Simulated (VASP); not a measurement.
These are vdW-DF2, VASP's PBE PAW potentials (set 64) (plane waves; VASP) values and carry that method's errors.

VASP ran on this input.

**POSCAR**
```
ZrSe2
1.0
  1.9629734554  -3.3999700147   0.0000000000
  1.9629734554   3.3999700147   0.0000000000
  0.0000000000   0.0000000000   6.4259230997
Zr Se
1 2
direct
  0.0000000000   0.0000000000   0.0000000000
  0.3333330000   0.6666670000   0.2467142228
  0.6666670000   0.3333330000   0.7532857772
```

**KPOINTS**
```
k-points along high-symmetry lines
10
Line-mode
Reciprocal
  0.000000   0.000000   0.000000 ! GAMMA
  0.500000  -0.000000   0.000000 ! M

  0.500000  -0.000000   0.000000 ! M
  0.333333   0.333333   0.000000 ! K

  0.333333   0.333333   0.000000 ! K
  0.000000   0.000000   0.000000 ! GAMMA

  0.000000   0.000000   0.000000 ! GAMMA
  0.000000   0.000000   0.500000 ! A

  0.000000   0.000000   0.500000 ! A
  0.500000  -0.000000   0.500000 ! L

  0.500000  -0.000000   0.500000 ! L
  0.333333   0.333333   0.500000 ! H

  0.333333   0.333333   0.500000 ! H
  0.000000   0.000000   0.500000 ! A

  0.500000  -0.000000   0.500000 ! L
  0.500000  -0.000000   0.000000 ! M

  0.333333   0.333333   0.500000 ! H
  0.333333   0.333333   0.000000 ! K
```

**INCAR**
```
AGGAC=0.0
ALGO=Normal
EDIFF=1E-7
ENCUT=520
GGA=ML
ICHARG=11
ISMEAR=0
LASPH=.TRUE.
LCHARG=.FALSE.
LMAXMIX=4
LORBIT=11
LREAL=.FALSE.
LUSE_VDW=.TRUE.
LWAVE=.FALSE.
NELM=100
PREC=Accurate
SIGMA=0.05
SYSTEM=ZrSe2
ZAB_VDW=-1.8867
```

POTCAR, in this order: Zr_sv Se (PBE.64 set). Program: vasp_std. Read from the step before: CHGCAR.

### Question
What will the output report for the number of k-points (NKPTS, repeated segment ends included), largest plane-wave count, number of space-group operations, FFT grid (NGX, NGY, NGZ)?

### Answer

```json
{
  "number of k-points (NKPTS)": "90",
  "largest_plane_wave_count": "2352",
  "number_of_space_group_operations": "12",
  "FFT grid (NGX, NGY, NGZ)": "30 × 30 × 48"
}
```

The compound is ZrSe2 in the 1T layered structure. It was relaxed first, which changed the volume by +13 %.
